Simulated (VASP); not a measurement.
Si4I, 10 atoms in the cell. The cell holds a slab with vacuum, 10 atoms: a = 3.867 Å, b = 3.867 Å, c = 37.181 Å, α = 90.00°, β = 90.00°, γ = 120.00°. The cell was built by a generator and needn't be a form met in nature.

| Item | Value |
| --- | --- |
| Program | VASP 6.6.1 |
| Task | relaxation of the atoms |
| Functional | PBE |
| Potentials or basis | VASP PAW PBE potentials, release 64 (Si, I) |
| Cutoff | 520 eV |
| k mesh | 8 × 8 × 1 |
| Occupations | gaussian, width 0.03 eV |
| Spin | no spin polarisation |
| Dipole correction | yes |
| Further INCAR settings | ALGO = Fast; EDIFF = 1e-07; IBRION = 2; EDIFFG = -0.01; NSW = 90 |

Potentials or basis: VASP PAW PBE potentials, release 64 (Si, I).

Launch:

```sh
$ cat potpaw_PBE.64/Si/POTCAR potpaw_PBE.64/I/POTCAR > POTCAR
$ mpirun -np 4 vasp_std > vasp.out
```

Hardware: 4 MPI ranks on Intel(R) Xeon(R) Platinum 8375C CPU @ 2.90GHz (Ice Lake), with other jobs on the host.

Q: Estimate the wall time of this run.

A: It took 12 min on 4 MPI ranks on Intel(R) Xeon(R) Platinum 8375C CPU @ 2.90GHz (Ice Lake), with other jobs on the host, peak memory 0.68 GiB a rank. Counts: scf iterations 73, k points 10, ion steps 7.
